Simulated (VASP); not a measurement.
# A VASP study of AlN (PBE): structure first, properties next, part 3 of 8

What structure and properties does PBE give AlN, and how near are they to the measured ones? The start is a cell from a database of measured crystal structures.

VASP 6.6.1, plane waves and PAW; the level of theory is named at each step.

So far, least gap on mesh and path (eV): step 5 (band structure (PBE)) 4.05. The relaxed cell has a = 3.130, c = 5.015 Å (conventional setting).

**6. Density of states (PBE)**

Level of this step: PBE; plane waves and PAW (Al, N) (VASP).

Here the states are counted by energy and projected on the atoms. The mesh is finer than in the run before.

File INCAR:

```
SYSTEM = AlN
PREC = Accurate
ENCUT = 520
EDIFF = 1E-06
NELM = 100
ISMEAR = -5
SIGMA = 0.05
LREAL = .FALSE.
ALGO = Normal
GGA = PE
NBANDS = 22
LORBIT = 11
LWAVE = .FALSE.
LCHARG = .FALSE.
KPAR = 4
NEDOS = 2001
```

File POSCAR:

```
AlN
1.0
    3.1295215986      0.0000000000      0.0000000000
   -1.5647607993      2.7102452061      0.0000000000
    0.0000000000      0.0000000000      5.0147745679
Al N
2 2
Direct
    0.6666666667      0.3333333333      0.0001193990
    0.3333333333      0.6666666667      0.5001193990
    0.6666666667      0.3333333333      0.3818806010
    0.3333333333      0.6666666667      0.8818806010
```

File KPOINTS:

```
Automatic mesh
0
Gamma
10 10 6
0 0 0
```

PAW data sets: Al and N (PBE family, release 64).

On the command line:

```console
mpirun -np 4 vasp_std
```

The program printed:

```text
[... set-up lines as in an earlier step ...]
 entering main loop
       N       E                     dE             d eps       ncg     rms          rms(c)
DAV:   1     0.368321117279E+02    0.36832E+02   -0.68882E+03  2464   0.653E+02
DAV:   2    -0.314059609984E+02   -0.68238E+02   -0.64013E+02  3088   0.156E+02
DAV:   3    -0.344417978069E+02   -0.30358E+01   -0.30168E+01  3100   0.305E+01
DAV:   4    -0.344603683128E+02   -0.18571E-01   -0.18569E-01  2824   0.264E+00
DAV:   5    -0.344606211166E+02   -0.25280E-03   -0.25280E-03  3088   0.312E-01    0.121E+01
DAV:   6    -0.297649076248E+02    0.46957E+01   -0.71130E+00  2966   0.172E+01    0.396E+00
DAV:   7    -0.297926178362E+02   -0.27710E-01   -0.64854E-01  2938   0.451E+00    0.297E+00
DAV:   8    -0.297866063552E+02    0.60115E-02   -0.60089E-02  2692   0.179E+00    0.833E-01
DAV:   9    -0.297800884639E+02    0.65179E-02   -0.83191E-03  2932   0.633E-01    0.292E-01
DAV:  10    -0.297805759719E+02   -0.48751E-03   -0.23238E-03  2854   0.251E-01    0.130E-01
DAV:  11    -0.297805218075E+02    0.54164E-04   -0.10977E-04  2926   0.741E-02    0.339E-02
DAV:  12    -0.297805250788E+02   -0.32713E-05   -0.99369E-06  2892   0.190E-02    0.743E-03
DAV:  13    -0.297805246277E+02    0.45105E-06   -0.27998E-06  2938   0.110E-02
   1 F= -.29780525E+02 E0= -.29780525E+02  d E =0.000000E+00
```

The job ended after 5.2 s (4 MPI ranks of AMD EPYC 9R45, shared host; peak memory 0.6 GiB; 19 s of CPU time).

From OUTCAR (step 6):

```text
   k-points           NKPTS =     56   k-points in BZ     NKDIM =     56   number of bands    NBANDS=     22

   NELECT =      16.0000    total number of electrons

 E-fermi :   5.9913

 k-point     1 :       0.0000    0.0000    0.0000
  band No.  band energies     occupation
    ...
      4       5.1257      2.00000
      5       5.1257      2.00000
      6       5.7698      2.00000
      7       5.7698      2.00000
      8       5.9795      2.00000
      9      10.0280      0.00000
     10      12.4891      0.00000
     11      16.4444      0.00000
     12      17.0048      0.00000
     13      17.0048      0.00000
    ...

  Total       -0.0202196     -0.0202196     -0.0007988      0.0000000      0.0000000      0.0000000
  in kB       -0.7616321     -0.7616321     -0.0300877      0.0000000      0.0000000      0.0000000
  external PRESSURE =      -0.5177840 kB  Pullay stress =       0.0000000 kB

 POSITION                                       TOTAL-FORCE (eV/Angst)
 -----------------------------------------------------------------------------------
      1.56476      0.90342      0.00060        -0.000000     -0.000000      0.008874
     -0.00000      1.80683      2.50799         0.000000      0.000000      0.008874
      1.56476      0.90342      1.91505        -0.000000     -0.000000     -0.008874
     -0.00000      1.80683      4.42243         0.000000      0.000000     -0.008874
 -----------------------------------------------------------------------------------
    total drift:                                0.000000     -0.000000      0.000715

  FREE ENERGIE OF THE ION-ELECTRON SYSTEM (eV)
  ---------------------------------------------------
  free  energy   TOTEN  =       -29.7805246277 eV

  energy  without entropy=      -29.7805246277  energy(sigma->0) =      -29.78052463

[... 8 parts as in an earlier step ...]

[... 8 further parts left out ...]
```

Numbers from this step:

```
irreducible k-points : 56
Fermi energy         : 5.991 eV
pressure             : -0.05178 GPa
```

The density of states has structure finer than the step of the table below, so its rows give means over 1 eV, whole bins alone (the curve runs from -12.0 to 11.3 eV). Peaks (eV: height): total -4.8: 3.90, -0.9: 5.50, 9.5: 3.10, 11.1: 3.08; N p -4.8: 1.22, -0.9: 2.99, 9.7: 0.620; Al p -4.8: 0.185, -0.9: 0.364, 6.2: 0.201, 9.5: 0.275; Al s -4.8: 0.436, 8.7: 0.232, 9.7: 0.268, 11.1: 0.469; N s -4.8: 0.0726, 6.1: 0.190, 8.7: 0.140, 9.5: 0.0773.

States under -12.0 eV and over 11.3 eV are left out. Density of states against energy, zero at the valence-band top; means over each step; values in states/eV/cell:

| energy (eV) | total | N p | Al p | Al s | N s |
| --- | --- | --- | --- | --- | --- |
| -7 | 0 | 0 | 0 | 0 | 0 |
| -6 | 0.0728 | 0.0213 | 0.00364 | 0.00861 | 5.3e-4 |
| -5 | 2.23 | 0.691 | 0.0991 | 0.261 | 0.0396 |
| -4 | 1.36 | 0.460 | 0.0597 | 0.133 | 0.0503 |
| -3 | 1.69 | 0.671 | 0.118 | 0.0870 | 0.0295 |
| -2 | 2.51 | 1.16 | 0.197 | 0.0570 | 0.0188 |
| -1 | 3.69 | 1.98 | 0.238 | 0.0277 | 0.00914 |
| 0 | 0.438 | 0.257 | 0.0155 | 3.6e-4 | 1.7e-4 |
| 1 | 0 | 0 | 0 | 0 | 0 |
| 2 | 0 | 0 | 0 | 0 | 0 |
| 3 | 0 | 0 | 0 | 0 | 0 |
| 4 | 0.00427 | 3.0e-4 | 5.2e-6 | 4.3e-4 | 0.00129 |
| 5 | 0.348 | 0.0270 | 0.0247 | 0.0159 | 0.0360 |
| 6 | 2.05 | 0.234 | 0.167 | 0.0705 | 0.148 |
| 7 | 1.31 | 0.202 | 0.0986 | 0.0544 | 0.0828 |
| 8 | 0.804 | 0.128 | 0.0421 | 0.0714 | 0.0508 |
| 9 | 2.06 | 0.304 | 0.162 | 0.181 | 0.0756 |
| 10 | 1.42 | 0.276 | 0.107 | 0.123 | 0.0225 |

The gap on this mesh is 4.05 eV. In the top eV of the valence band the largest shares in the PAW spheres are N p 56 % and Al p 6 %; in the lowest eV of the conduction band, N s 27 %, N p 10 % and Al s 9 %. The rest lies in smaller channels or between the spheres.

**7. Zone-centre phonons (PBE)**

Zone-centre modes test whether the atoms sit at a minimum within this cell. IBRION = 8 takes the force constants from linear response, which needs tightly converged orbitals.

File INCAR:

```
SYSTEM = AlN
PREC = Accurate
ENCUT = 520
EDIFF = 1E-08
NELM = 100
ISMEAR = 0
SIGMA = 0.05
LREAL = .FALSE.
ALGO = Normal
GGA = PE
NBANDS = 14
LORBIT = 11
LWAVE = .FALSE.
LCHARG = .FALSE.
KPAR = 4
IBRION = 8
LEPSILON = .TRUE.
ISIF = 2
```

POSCAR is that of step 6.

File KPOINTS:

```
Automatic mesh
0
Gamma
7 7 4
0 0 0
```

On the command line:

```console
mpirun -np 4 vasp_std
```

The program printed:

```text
[... set-up lines as in an earlier step ...]
 entering main loop
       N       E                     dE             d eps       ncg     rms          rms(c)
[... 12 cycles as in an earlier step ...]
DAV:  13    -0.297802187088E+02    0.24792E-06   -0.70337E-06   846   0.200E-02    0.656E-03
DAV:  14    -0.297802186344E+02    0.74449E-07   -0.53976E-07   864   0.655E-03    0.214E-03
DAV:  15    -0.297802186833E+02   -0.48968E-07   -0.85354E-08   882   0.227E-03    0.347E-04
DAV:  16    -0.297802186762E+02    0.71893E-08   -0.33308E-09   492   0.512E-04
   1 F= -.29780219E+02 E0= -.29780219E+02  d E =-.677653E-15
 Linear response reoptimize wavefunctions to high precision
DAV:   1    -0.297802186781E+02   -0.19650E-08   -0.26955E-10   522   0.217E-04
DAV:   2    -0.297802186781E+02   -0.19895E-10   -0.15139E-11   462   0.363E-05
 Linear response G [H, r] |phi>, progress :
  Direction:   1
       N       E                     dE             d eps       ncg     rms
RMM:   1    -0.617314826460E+02   -0.61731E+02    0.93451E+01  1622   0.723E+01
RMM:   2    -0.544004166021E+02    0.73311E+01   -0.33348E+00  1131   0.151E+01
RMM:   3    -0.544365681033E+02   -0.36152E-01   -0.30863E-02  1210   0.159E+00
RMM:   4    -0.544378608623E+02   -0.12928E-02    0.31704E-03  1298   0.247E-01
RMM:   5    -0.544378635589E+02   -0.26965E-05    0.40758E-03  1288   0.417E-02
RMM:   6    -0.544378992836E+02   -0.35725E-04    0.37490E-03  1344   0.128E-02
RMM:   7    -0.544378946981E+02    0.45856E-05    0.38028E-03  1340   0.751E-03
RMM:   8    -0.544379412466E+02   -0.46549E-04    0.33833E-03  1279   0.672E-03
RMM:   9    -0.544380009494E+02   -0.59703E-04    0.32574E-03   988   0.659E-03
RMM:  10    -0.544380949946E+02   -0.94045E-04    0.30731E-03   944   0.658E-03
RMM:  11    -0.544380899403E+02    0.50543E-05    0.17190E-03   908   0.655E-03
 Linear response G [H, r] |phi>, progress :
  Direction:   2
       N       E                     dE             d eps       ncg     rms
RMM:   1    -0.666755072192E+02   -0.66676E+02    0.17464E+01  1544   0.712E+01
RMM:   2    -0.623474393329E+02    0.43281E+01   -0.29491E+00  1134   0.138E+01
RMM:   3    -0.623631973249E+02   -0.15758E-01   -0.95674E-02  1187   0.149E+00
RMM:   4    -0.623597297699E+02    0.34676E-02   -0.19245E-02  1285   0.238E-01
RMM:   5    -0.623590834295E+02    0.64634E-03   -0.11911E-02  1304   0.412E-02
RMM:   6    -0.623592248964E+02   -0.14147E-03   -0.13299E-02  1369   0.142E-02
RMM:   7    -0.623591656009E+02    0.59296E-04   -0.12701E-02  1328   0.932E-03
RMM:   8    -0.623591825340E+02   -0.16933E-04   -0.12820E-02  1261   0.861E-03
RMM:   9    -0.623582268213E+02    0.95571E-03   -0.27480E-03   997   0.848E-03
RMM:  10    -0.623579078929E+02    0.31893E-03   -0.93826E-04   932   0.844E-03
RMM:  11    -0.623576328248E+02    0.27507E-03    0.35226E-03   929   0.845E-03
 Linear response G [H, r] |phi>, progress :
  Direction:   3
       N       E                     dE             d eps       ncg     rms
RMM:   1    -0.683087965053E+02   -0.68309E+02    0.31358E+01  1544   0.715E+01
RMM:   2    -0.583036545218E+02    0.10005E+02   -0.33472E+00  1109   0.148E+01
RMM:   3    -0.583363617392E+02   -0.32707E-01   -0.41093E-02  1193   0.156E+00
RMM:   4    -0.583374902186E+02   -0.11285E-02   -0.94039E-04  1259   0.241E-01
RMM:   5    -0.583375082179E+02   -0.17999E-04   -0.95954E-05  1258   0.409E-02
RMM:   6    -0.583375094339E+02   -0.12160E-05   -0.79218E-05  1320   0.135E-02
RMM:   7    -0.583375095481E+02   -0.11415E-06   -0.80102E-05  1293   0.850E-03
RMM:   8    -0.583375106448E+02   -0.10967E-05   -0.96493E-05  1233   0.775E-03
RMM:   9    -0.583375115703E+02   -0.92552E-06   -0.14705E-04   972   0.761E-03
RMM:  10    -0.583375118817E+02   -0.31136E-06    0.51178E-05   891   0.756E-03
RMM:  11    -0.583375122586E+02   -0.37697E-06   -0.21072E-04   863   0.757E-03
 Linear response to external field (no local field effect), progress :
  Direction:   1
       N       E                     dE             d eps       ncg     rms          rms(c)
RMM:   1    -0.349252792331E+00   -0.34925E+00   -0.11417E+00  1386   0.304E+00
RMM:   2    -0.359550542993E+00   -0.10298E-01   -0.48210E-03  1139   0.433E-01
RMM:   3    -0.359650947833E+00   -0.10040E-03   -0.86550E-05  1201   0.494E-02
RMM:   4    -0.359653164023E+00   -0.22162E-05   -0.30798E-06  1248   0.784E-03
RMM:   5    -0.359653221174E+00   -0.57151E-07   -0.54334E-07  1237   0.160E-03
RMM:   6    -0.359653221553E+00   -0.37928E-09   -0.46195E-07  1127   0.576E-04
RMM:   7    -0.359653221734E+00   -0.18029E-09   -0.45883E-07   864   0.414E-04
RMM:   8    -0.359653221977E+00   -0.24384E-09   -0.45098E-07   785   0.398E-04
RMM:   9    -0.359653221985E+00   -0.76772E-11   -0.35371E-07   757   0.398E-04
RMM:  10    -0.359653222165E+00   -0.17998E-09   -0.11575E-07   743   0.398E-04
 change of polarisation eV/A/(eV/A) component  1 :     0.719    -0.237    -0.061
 dielectric tensor                  component  1 :     4.060    -1.009    -0.258
 Linear response to external field (no local field effect), progress :
  Direction:   2
       N       E                     dE             d eps       ncg     rms          rms(c)
RMM:   1    -0.481766106897E+00   -0.48177E+00   -0.17390E+00  1366   0.326E+00
RMM:   2    -0.493606877292E+00   -0.11841E-01   -0.59672E-03  1131   0.451E-01
RMM:   3    -0.493720496365E+00   -0.11362E-03   -0.10285E-04  1185   0.523E-02
RMM:   4    -0.493723017320E+00   -0.25210E-05   -0.36189E-06  1244   0.824E-03
RMM:   5    -0.493723083285E+00   -0.65966E-07   -0.50541E-07  1243   0.175E-03
RMM:   6    -0.493723084816E+00   -0.15301E-08   -0.41294E-07  1094   0.660E-04
RMM:   7    -0.493723085253E+00   -0.43720E-09   -0.41109E-07   861   0.492E-04
RMM:   8    -0.493723085311E+00   -0.57964E-10   -0.40756E-07   789   0.475E-04
RMM:   9    -0.493723085176E+00    0.13483E-09   -0.37163E-07   761   0.474E-04
RMM:  10    -0.493723085044E+00    0.13234E-09   -0.31684E-07   738   0.474E-04
 change of polarisation eV/A/(eV/A) component  2 :    -0.237     0.987    -0.040
 dielectric tensor                  component  2 :    -1.009     5.201    -0.172
 Linear response to external field (no local field effect), progress :
  Direction:   3
       N       E                     dE             d eps       ncg     rms          rms(c)
RMM:   1    -0.438654361013E+00   -0.43865E+00   -0.16230E+00  1362   0.306E+00
RMM:   2    -0.448818103300E+00   -0.10164E-01   -0.46279E-03  1137   0.408E-01
RMM:   3    -0.448883260944E+00   -0.65158E-04   -0.73203E-05  1159   0.441E-02
RMM:   4    -0.448884746177E+00   -0.14852E-05   -0.22465E-06  1218   0.675E-03
[...]
RMM:  11    -0.451928389909E+00    0.43865E-07   -0.11897E-07  1942   0.392E-04    0.385E-06
 change of polarisation eV/A/(eV/A) component  2 :    -0.134     0.819    -0.000
 dielectric tensor                  component  2 :    -0.571     4.486    -0.000
 Linear response to external field, progress :
  Direction:   3
       N       E                     dE             d eps       ncg     rms          rms(c)
RMM:   1    -0.438654361013E+00   -0.43865E+00   -0.16230E+00  1362   0.306E+00
RMM:   2    -0.448818103099E+00   -0.10164E-01   -0.46279E-03  1137   0.408E-01    0.988E-01
RMM:   3    -0.444020522090E+00    0.47976E-02   -0.65106E-03  1096   0.534E-01    0.602E-01
RMM:   4    -0.471508145306E+00   -0.27488E-01   -0.10458E-02  1165   0.699E-01    0.850E-02
RMM:   5    -0.475202671422E+00   -0.36945E-02   -0.16502E-04  1195   0.965E-02    0.245E-02
RMM:   6    -0.476190504420E+00   -0.98783E-03   -0.20024E-05  1213   0.315E-02    0.776E-03
RMM:   7    -0.476566988893E+00   -0.37648E-03   -0.29604E-06  1206   0.122E-02    0.827E-04
RMM:   8    -0.476574290603E+00   -0.73017E-05   -0.57331E-07  1257   0.187E-03    0.336E-04
RMM:   9    -0.476574070436E+00    0.22017E-06   -0.57359E-07  1239   0.102E-03    0.320E-05
RMM:  10    -0.476572916341E+00    0.11541E-05   -0.52895E-07  1031   0.471E-04    0.156E-05
RMM:  11    -0.476572882229E+00    0.34112E-07   -0.56742E-07   766   0.447E-04    0.236E-06
 change of polarisation eV/A/(eV/A) component  3 :    -0.061    -0.041     0.868
 dielectric tensor                  component  3 :    -0.259    -0.173     4.692
 Linear response DOF=           4
 Linear response progress:
  Degree of freedom:   1/  4
       N       E                     dE             d eps       ncg     rms          rms(c)
RMM:   1    -0.634548394056E-02   -0.63455E-02    0.21063E-03  6581   0.784E-01
RMM:   2    -0.571550762805E-02    0.62998E-03   -0.45733E-04  4599   0.169E-01    0.845E-02
RMM:   3    -0.561101485558E-02    0.10449E-03   -0.12891E-04  4840   0.595E-02    0.466E-02
RMM:   4    -0.561140739287E-02   -0.39254E-06   -0.11328E-04  4623   0.590E-02    0.846E-03
RMM:   5    -0.560029372657E-02    0.11114E-04   -0.91872E-06  4930   0.134E-02    0.130E-03
RMM:   6    -0.559812461971E-02    0.21691E-05   -0.54464E-07  5081   0.231E-03    0.573E-04
RMM:   7    -0.559595387668E-02    0.21707E-05    0.55682E-07  5120   0.102E-03    0.513E-05
RMM:   8    -0.559606403509E-02   -0.11016E-06    0.27375E-07  5328   0.163E-04    0.297E-05
RMM:   9    -0.559602213680E-02    0.41898E-07    0.28280E-07  5268   0.904E-05    0.532E-06
RMM:  10    -0.559601529646E-02    0.68403E-08    0.47716E-07  5462   0.526E-05    0.339E-06
RMM:  11    -0.559601475177E-02    0.54469E-09    0.36456E-07  4979   0.464E-05    0.124E-06
RMM:  12    -0.559601254584E-02    0.22059E-08    0.31760E-07  4138   0.445E-05    0.375E-07
RMM:  13    -0.559601426110E-02   -0.17153E-08    0.33366E-07  3326   0.444E-05    0.133E-07
RMM:  14    -0.559601284682E-02    0.14143E-08    0.34685E-07  2868   0.443E-05    0.498E-08
 first order change of Fermi-energy  -0.34675E-01
 force on displaced ion       1 direction 1 : -14.965  -0.000   0.000
 Born effective charge ion    1 direction 1 :   2.518  -0.000   0.000
 Linear response progress:
  Degree of freedom:   2/  4
       N       E                     dE             d eps       ncg     rms          rms(c)
RMM:   1    -0.193663893311E-01   -0.19366E-01   -0.77789E-03  2224   0.123E+00
RMM:   2    -0.115539909489E-01    0.78124E-02   -0.36268E-03  1265   0.364E-01    0.108E-01
RMM:   3    -0.110621854758E-01    0.49181E-03   -0.50896E-04  1323   0.130E-01    0.502E-02
RMM:   4    -0.109771623742E-01    0.85023E-04   -0.40103E-04  1368   0.474E-02    0.253E-02
RMM:   5    -0.109353062407E-01    0.41856E-04   -0.35205E-04  1372   0.400E-02    0.612E-03
RMM:   6    -0.109033691611E-01    0.31937E-04   -0.89611E-05  1381   0.116E-02    0.171E-03
RMM:   7    -0.108972406152E-01    0.61285E-05   -0.26379E-05  1411   0.245E-03    0.396E-04
RMM:   8    -0.108949979306E-01    0.22427E-05   -0.10471E-06  1429   0.799E-04    0.174E-04
RMM:   9    -0.108949139212E-01    0.84009E-07    0.12408E-06  1444   0.350E-04    0.295E-05
RMM:  10    -0.108949473694E-01   -0.33448E-07    0.74255E-07  1489   0.116E-04    0.124E-05
RMM:  11    -0.108949787231E-01   -0.31354E-07    0.39006E-07  1470   0.961E-05    0.274E-06
RMM:  12    -0.108950043072E-01   -0.25584E-07    0.16739E-07  1555   0.727E-05    0.192E-06
RMM:  13    -0.108950080370E-01   -0.37298E-08    0.44140E-08  1351   0.702E-05    0.341E-07
 first order change of Fermi-energy   0.33847E+00
 force on displaced ion       1 direction 3 :   0.000  -0.000 -20.212
 Born effective charge ion    1 direction 3 :  -0.000  -0.000   2.679
 Linear response progress:
  Degree of freedom:   3/  4
       N       E                     dE             d eps       ncg     rms          rms(c)
RMM:   1    -0.235027068509E+00   -0.23503E+00    0.23134E-01  5416   0.325E+00
RMM:   2    -0.236383670435E+00   -0.13566E-02   -0.39729E-03  4440   0.460E-01    0.176E-01
RMM:   3    -0.237320868003E+00   -0.93720E-03   -0.91530E-04  4227   0.199E-01    0.872E-02
RMM:   4    -0.239224512329E+00   -0.19036E-02   -0.86007E-04  4326   0.181E-01    0.231E-02
RMM:   5    -0.239218068895E+00    0.64434E-05   -0.26510E-05  5033   0.394E-02    0.254E-03
RMM:   6    -0.239249026551E+00   -0.30958E-04   -0.94356E-07  5127   0.461E-03    0.121E-03
RMM:   7    -0.239246175844E+00    0.28507E-05   -0.32648E-07  5215   0.191E-03    0.877E-05
RMM:   8    -0.239245758317E+00    0.41753E-06    0.25615E-07  5381   0.529E-04    0.529E-05
RMM:   9    -0.239245727351E+00    0.30967E-07    0.12197E-07  5338   0.445E-04    0.450E-06
RMM:  10    -0.239245745812E+00   -0.18461E-07   -0.39004E-07  5559   0.383E-04    0.290E-06
RMM:  11    -0.239245745109E+00    0.70305E-09   -0.41920E-07  5148   0.377E-04    0.107E-06
RMM:  12    -0.239245745885E+00   -0.77630E-09   -0.34540E-07  4816   0.375E-04    0.280E-07
RMM:  13    -0.239245746475E+00   -0.59019E-09   -0.33949E-07  3645   0.374E-04    0.129E-07
RMM:  14    -0.239245745702E+00    0.77324E-09   -0.33373E-07  3339   0.374E-04    0.813E-08
 first order change of Fermi-energy  -0.12812E-01
 force on displaced ion       3 direction 1 : -15.030  -0.003  -0.001
 Born effective charge ion    3 direction 1 :  -2.524   0.000   0.000
 Linear response progress:
  Degree of freedom:   4/  4
       N       E                     dE             d eps       ncg     rms          rms(c)
RMM:   1    -0.251583819253E+00   -0.25158E+00    0.23806E-01  1515   0.324E+00
RMM:   2    -0.251633493867E+00   -0.49675E-04   -0.31547E-03  1250   0.451E-01    0.180E-01
RMM:   3    -0.251999454354E+00   -0.36596E-03   -0.17937E-03  1238   0.239E-01    0.823E-02
RMM:   4    -0.253327966832E+00   -0.13285E-02   -0.94469E-04  1315   0.157E-01    0.234E-02
RMM:   5    -0.253487300099E+00   -0.15933E-03   -0.33938E-05  1373   0.337E-02    0.693E-03
RMM:   6    -0.253575360702E+00   -0.88061E-04   -0.23300E-06  1437   0.781E-03    0.254E-03
RMM:   7    -0.253564969116E+00    0.10392E-04   -0.56327E-07  1407   0.328E-03    0.580E-04
RMM:   8    -0.253566737888E+00   -0.17688E-05    0.11901E-07  1469   0.837E-04    0.258E-04
RMM:   9    -0.253566015803E+00    0.72209E-06   -0.12472E-07  1441   0.654E-04    0.291E-05
RMM:  10    -0.253566390695E+00   -0.37489E-06   -0.73702E-08  1525   0.389E-04    0.135E-05
RMM:  11    -0.253566401524E+00   -0.10829E-07   -0.22007E-07  1495   0.359E-04    0.421E-06
RMM:  12    -0.253566400913E+00    0.61065E-09   -0.27634E-07  1532   0.339E-04    0.122E-06
RMM:  13    -0.253566404080E+00   -0.31668E-08   -0.26756E-07  1358   0.337E-04    0.332E-07
RMM:  14    -0.253566401681E+00    0.23984E-08   -0.24000E-07  1164   0.336E-04    0.131E-07
RMM:  15    -0.253566401352E+00    0.32977E-09   -0.23886E-07   978   0.336E-04    0.697E-08
 first order change of Fermi-energy  -0.33825E+00
 force on displaced ion       3 direction 3 :  -0.000  -0.000 -18.874
 Born effective charge ion    3 direction 3 :   0.000   0.000  -2.679
 Born effective charges drift removed
 Linear response finished
```

The job ended after 53 s (4 MPI ranks; peak memory 1.1 GiB; 3.5 min of CPU time).

(Part 3 of 8 ends here.)

[Lines on the potential files, build, host, timing and source positions are cut from VASP's logs without a mark.]

[Logs are printed without paths, hosts, clocks, repeated set-up lines and the standing remarks that a program may print on its own settings, such as how far it seeks lower states.]

[Hosts, paths, dates, database ids (printed as entryN), source tags and the programs' standing remarks are cut or masked in the printed files.]

[A measured line is paired with the nearest computed mode of its activity, which favours agreement.]

[In band tables of VASP the shares of atoms and orbitals are scaled to a sum of 1 inside the atoms' spheres.]
